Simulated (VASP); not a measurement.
# Ir4Pt in VASP: notebook, part 2 of 2

VASP 6.6.1. Earlier steps stand in the parts before.

**4. Relaxation of cell and atoms, PBE**

This run uses another cell than the first one, of 14.35 Å³/atom.

INCAR reads:

```
SYSTEM = Ir4Pt
PREC = Accurate
ENCUT = 500
EDIFF = 1E-7
ISMEAR = 0
SIGMA = 0.2
LREAL = .FALSE.
LASPH = .TRUE.
NELM = 120
ALGO = Normal
ISIF = 3
LWAVE = .FALSE.
LCHARG = .FALSE.
GGA = PE
IBRION = 2
NSW = 36
EDIFFG = -0.08
GGA_COMPAT = .FALSE.
NELMIN = 4
```

KPOINTS reads:

```
Automatic mesh
0
G
  5 5 3
  0 0 0
```

POSCAR reads:

```
Ir4Pt
1.0
    3.8041648300      0.0000000000      0.0000000000
   -1.9020824200      3.2945033900      0.0000000000
    0.0000000000      0.0000000000      5.7247383800
Ir Pt
4 1
Direct
    0.3333333300      0.6666666700      0.6806464700
    0.6666666700      0.3333333300      0.3193535300
    0.3333333300      0.6666666700      0.3189489600
    0.6666666700      0.3333333300      0.6810510400
    0.0000000000      0.0000000000      0.5000000000
```

Potentials or basis: VASP PAW PBE potentials, release 64 (Ir, Pt).

Command:

```bash
> cat potpaw_PBE.64/Ir/POTCAR potpaw_PBE.64/Pt/POTCAR > POTCAR
> mpirun -np 1 vasp_std > vasp.out
```

OUTCAR:

```text
SYSTEM = Ir4Pt
   PREC = Accurate
   ENCUT = 500
   EDIFF = 1E-7
   ISMEAR = 0
   LREAL = .FALSE.
   LASPH = .TRUE.
   NELM = 120
   ISIF = 3
   GGA = PE
   IBRION = 2
   NSW = 36
   EDIFFG = -0.08
   NELMIN = 4

 ion  position               nearest neighbor table
   1  0.333  0.667  0.681-   3 2.07   4 2.20   4 2.20   4 2.20   5 2.43   5 2.43   5 2.43   2 3.02
                             2 3.02   2 3.02
   2  0.667  0.333  0.319-   4 2.07   3 2.20   3 2.20   3 2.20   5 2.43   5 2.43   5 2.43   1 3.02
                             1 3.02   1 3.02
   3  0.333  0.667  0.319-   1 2.07   2 2.20   2 2.20   2 2.20   5 2.43   5 2.43   5 2.43   4 3.02
                             4 3.02   4 3.02
   4  0.667  0.333  0.681-   2 2.07   1 2.20   1 2.20   1 2.20   5 2.43   5 2.43   5 2.43   3 3.02
                             3 3.02   3 3.02
   5  0.000  0.000  0.500-   1 2.43   2 2.43   2 2.43   1 2.43   2 2.43   1 2.43   3 2.43   4 2.43
                             4 2.43   3 2.43   3 2.43   4 2.43

  LATTYP: Found a hexagonal cell.
 ALAT       =     3.8041648300
 C/A-ratio  =     1.5048607607

  Lattice vectors:

 A1 = (   3.8041648300,   0.0000000000,   0.0000000000)
 A2 = (  -1.9020824200,   3.2945033900,   0.0000000000)
 A3 = (   0.0000000000,   0.0000000000,   5.7247383800)

Analysis of symmetry for initial positions (statically):
=====================================================================
 Subroutine PRICEL returns:
 Original cell was already a primitive cell.

 Routine SETGRP: Setting up the symmetry group for a
 hexagonal supercell.

 Subroutine GETGRP returns: Found 12 space group operations
 (whereof 12 operations were pure point group operations)
 out of a pool of 24 trial point group operations.

The static configuration has the point symmetry D_3d.

Analysis of symmetry for dynamics (positions and initial velocities):
=====================================================================
 Subroutine PRICEL returns:
 Original cell was already a primitive cell.

 Routine SETGRP: Setting up the symmetry group for a
 hexagonal supercell.

 Subroutine GETGRP returns: Found 12 space group operations
 (whereof 12 operations were pure point group operations)
 out of a pool of 24 trial point group operations.

The dynamic configuration has the point symmetry D_3d.

 Subroutine INISYM returns: Found 12 space group operations
 (whereof 12 operations are pure point group operations),
 and found     1 'primitive' translations

----------------------------------------------------------------------------------------

                                     Primitive cell

  volume of cell :      71.7472

  direct lattice vectors                    reciprocal lattice vectors
     3.804164830  0.000000000  0.000000000     0.262869787  0.151767943  0.000000000
    -1.902082420  3.294503390  0.000000000     0.000000000  0.303535884  0.000000000
     0.000000000  0.000000000  5.724738380     0.000000000  0.000000000  0.174680472

  length of vectors
     3.804164830  3.804164839  5.724738380     0.303535885  0.303535884  0.174680472

  position of ions in fractional coordinates (direct lattice)
     0.333333330  0.666666670  0.680646470
     0.666666670  0.333333330  0.319353530
     0.333333330  0.666666670  0.318948960
     0.666666670  0.333333330  0.681051040
[... 43 lines left out ...]
  0.000000  0.000000  0.333333      2.000000
  0.200000 -0.000000  0.333333      6.000000
  0.000000  0.200000  0.333333      6.000000
  0.400000 -0.000000  0.333333      6.000000
  0.000000  0.400000  0.333333      6.000000
  0.200000  0.200000  0.333333     12.000000
  0.400000  0.200000  0.333333     12.000000
   k-points           NKPTS =     12   k-points in BZ     NKDIM =     12   number of bands    NBANDS=     27
   number of dos      NEDOS =    301   number of ions     NIONS =      5
   total plane-waves  NPLWV =  32928
   dimension x,y,z NGX =    28 NGY =   28 NGZ =   42
   dimension x,y,z NGXF=    56 NGYF=   56 NGZF=   84
   ions per type =               4   1
   NGX,Y,Z   is equivalent  to a cutoff of  12.24, 12.24, 12.20 a.u.
   NGXF,Y,Z  is equivalent  to a cutoff of  24.47, 24.47, 24.39 a.u.
 SYSTEM =  Ir4Pt
   PREC   = accura    normal or accurate (medium, high low for compatibility)
   ISTART =      0    job   : 0-new  1-cont  2-samecut
   ICHARG =      2    charge: 1-file 2-atom 10-const
   ISPIN  =      1    spin polarized calculation?
   LNONCOLLINEAR =      F non collinear calculations
   LSORBIT =      F    spin-orbit coupling
   LASPH  =      T    aspherical Exc in radial PAW
   ENCUT  =  500.0 eV  36.75 Ry    6.06 a.u.   6.94  6.94 10.44*2*pi/ulx,y,z
   NELM   =    120;   NELMIN=  4; NELMDL= -5     # of ELM steps
   EDIFF  = 0.1E-06   stopping-criterion for ELM
   LREAL  =      F    real-space projection
   EDIFFG = -.8E-01   stopping-criterion for IOM
   NSW    =     36    number of steps for IOM
   IBRION =      2    ionic relax: 0-MD 1-quasi-New 2-CG
   NFREE  =      1    steps in history (QN), initial steepest desc. (CG)
   ISIF   =      3    stress and relaxation
   ISYM   =      2    0-nonsym 1-usesym 2-fastsym
   POTIM  = 0.5000    time-step for ionic-motion
   TEBEG  =    0.0;   TEEND  =   0.0 temperature during run
   PSTRESS=    0.0 pullay stress
   NELECT =      46.0000    total number of electrons
   NUPDOWN=      -1.0000    fix difference up-down
   EMIN   =  10.00;   EMAX   =-10.00  energy-range for DOS
   EFERMI =   0.00;   METHOD = LEGACY
   ISMEAR =     0;   SIGMA  =   0.20  broadening in eV -4-tet -1-fermi 0-gaus
   EFERMI_NEDOS =   21; number of points for ismear=-14 and -15
   IALGO  =     38    algorithm
   IMIX   =      4    mixing-type and parameters
     AMIX     =   0.40;   BMIX     =  1.00
     AMIX_MAG =   1.60;   BMIX_MAG =  1.00
  volume/ion in A,a.u.               =      14.35        96.83
  Fermi-wavevector in a.u.,A,eV,Ry     =   1.411646  2.667624 27.112934  1.992744
  Thomas-Fermi vector in A             =   2.533476
   LORBIT       =      0    0 simple, 1 ext, 2 COOP (PROOUT), +10 PAW based schemes
   GGA     = PE    functional components
   LHFCALC =     F    Hartree Fock is set to
   AEXX    =    0.0000 exact exchange contribution
   IVDW    =     0    specifies the selected vdW correction
   LEPSILON=     F    determine dielectric tensor
   LRPA    =     F    only Hartree local field effects (RPA)
 conjugate gradient relaxation of ions
 non-spin polarized calculation
 Gauss-broadening in eV      SIGMA  =   0.20
  energy-cutoff  :      500.00
  volume of cell :       71.75
 maximum number of plane-waves:      1836
 NGX is ok and might be reduce to    28
   NGX = 13   NGY = 13   NGZ = 21

--------------------------------------- Ionic step        1  -------------------------------------------

 number of electron      46.0000000 magnetization

 Free energy of the ion-electron system (eV)
  ---------------------------------------------------
  ext. energy  EPLUGINS =         0.00000000
  ---------------------------------------------------
  free energy    TOTEN  =       -18.61117275 eV

  energy without entropy =      -18.52703685  energy(sigma->0) =      -18.56910480

 E-fermi :  11.4641     XC(G=0): -13.0553

 val. band max:       11.4289147824   @ k =   0.4000   0.2000   0.0000
 cond. band min:      11.5251324898   @ k =   0.4000   0.2000   0.3333
 fundamental gap:      0.0962177074
 Fermi energy:        11.4641407346
[... 396 lines left out ...]
--------------------------------------- Ionic step        2  -------------------------------------------

 number of electron      46.0000012 magnetization

------------------------ aborting loop EDIFF was not reached (unconverged)  ----------------------------

  FORCE on cell =-STRESS in cart. coord.  units (eV):
  Direction    XX          YY          ZZ          XY          YZ          ZX
  --------------------------------------------------------------------------------------
  -------------------------------------------------------------------------------------
  Total     -210.0837316   -210.0837335   -144.5384825      0.0000007     -0.0000000     -0.0000000
  in kB     -618.9317358   -618.9317412   -425.8276123      0.0000019     -0.0000000     -0.0000000
  external PRESSURE =    -554.5636964 kB  Pullay stress =       0.0000000 kB
[... 1163 lines left out ...]
     26       4.3707      0.00000
     27       4.5061      0.00000

[... ionic steps 4 to 15 ...]

--------------------------------------- Ionic step       16  -------------------------------------------

 number of electron      46.0000000 magnetization

------------------------ aborting loop because EDIFF is reached ----------------------------------------
[... 73 lines left out ...]
--------------------------------------- Ionic step       18  -------------------------------------------

 number of electron      45.9999999 magnetization

 Free energy of the ion-electron system (eV)
  ---------------------------------------------------
  ext. energy  EPLUGINS =         0.00000000
  ---------------------------------------------------
  free energy    TOTEN  =       -38.85215447 eV

  energy without entropy =      -38.69452029  energy(sigma->0) =      -38.77333738

 E-fermi :   7.7713     XC(G=0): -12.5890

 val. band max:        7.7711262626   @ k =   0.2000   0.2000   0.0000
 cond. band min:       7.7885490874   @ k =   0.0000   0.2000   0.3333
 fundamental gap:      0.0174228249
 Fermi energy:         7.7712665461
[... 390 lines left out ...]
  FREE ENERGIE OF THE ION-ELECTRON SYSTEM (eV)
  ---------------------------------------------------
  free  energy   TOTEN  =       -38.8521544663 eV

  energy  without entropy=      -38.6945202884  energy(sigma->0) =      -38.77333738

 reached required accuracy - stopping structural energy minimisation
```

CONTCAR:

```text
Ir4Pt
   1.00000000000000
     4.3095323270489834   -0.0000000007675361   -0.0000000000000000
    -2.1547661698534268    3.7321644838808723    0.0000000000000000
    -0.0000000000000000    0.0000000000000000    5.3549222822181601
  Ir              Pt
     4     1
Direct
     0.3333333300000021    0.6666666699999979    0.7703755872215750
     0.6666666699999979    0.3333333300000021    0.2296244127784250
     0.3333333300000021    0.6666666699999979    0.2296084223833077
     0.6666666699999979    0.3333333300000021    0.7703915776166925
     0.0000000000000000    0.0000000000000000    0.5000000000000000

  0.00000000E+00  0.00000000E+00  0.00000000E+00
  0.00000000E+00  0.00000000E+00  0.00000000E+00
  0.00000000E+00  0.00000000E+00  0.00000000E+00
  0.00000000E+00  0.00000000E+00  0.00000000E+00
  0.00000000E+00  0.00000000E+00  0.00000000E+00
```

It took 9.4 min on 1 thread of Intel Xeon (Emerald Rapids), shared host; peak memory 0.2 GiB.

What came out:

- Free energy: -38.8522 eV
- Relaxed volume: 17.23 Å³/atom
- Relaxed cell: a = 4.310 Å, b = 4.310 Å, c = 5.355 Å, α = 90.00°, β = 90.00°, γ = 120.00°
- Space group after relaxing (to 0.1 Å): P6/mmm (No. 191)
- Pressure after relaxing: 0.3 GPa
- Largest force after relaxing: 0.026 eV/Å
- Band gap on the k mesh: zero (bands 23 and 24 overlap by 0.54 eV)

Forces in eV/Å, atoms in the order of the input:
```
Ir   0.000  0.000  0.026
Ir   0.000  0.000 -0.026
Ir   0.000  0.000 -0.025
Ir   0.000  0.000  0.025
Pt   0.000  0.000  0.000
```

Final structure:
```
Ir Pt
1.0
     4.30953    0.00000    0.00000
    -2.15477    3.73216    0.00000
     0.00000    0.00000    5.35492
Ir Pt
4 1
Direct
  0.33333 0.66667 0.77038
  0.66667 0.33333 0.22962
  0.33333 0.66667 0.22961
  0.66667 0.33333 0.77039
  0.00000 0.00000 0.50000
```

Caveat: the k points lie up to 0.39 Å⁻¹ apart in the final cell, too coarse for converged energies and pressures of a metal; the volume moved by over 15 % at a fixed basis, so the end points are rough; the highest band is partly filled, so the run has too few bands; spin-orbit coupling is left out, which moves the levels of the heavy elements.

**5. Overview**

```tsv
task	cell	gap on the mesh (eV)	pressure (GPa)
single point	a = 4.506, b = 4.506, c = 5.159 Å, angles 90.0, 90.0, 120.0°, 5 atoms, atomic positions A	none	0.1
single point	a = 5.210, b = 5.210, c = 4.810 Å, angles 90.0, 90.0, 120.0°, 5 atoms, atomic positions B	none	-0.5
relaxation of cell and atoms	relaxed from a = 3.804, b = 3.804, c = 5.725 Å, angles 90.0, 90.0, 120.0°, 5 atoms, atomic positions C	none	0.3
```

Alike in all rows: level PBE; potentials or basis VASP PAW PBE potentials, release 64 (Ir, Pt); no spin polarisation; k mesh 5 × 5 × 3; cutoff (eV) 500; smearing gaussian 0.2 eV.

Caveats: all runs use coarse meshes; spin-orbit coupling is left out, which moves the levels of the heavy elements; the volume moved by over 15 % at a fixed basis, so the end points are rough (at least some runs); the highest band is partly filled, so the run has too few bands (at least some runs).

Absolute energies hang on the potentials; compare differences alone.

The gap in the log of VASP goes by the Fermi energy; the results here count the filled bands.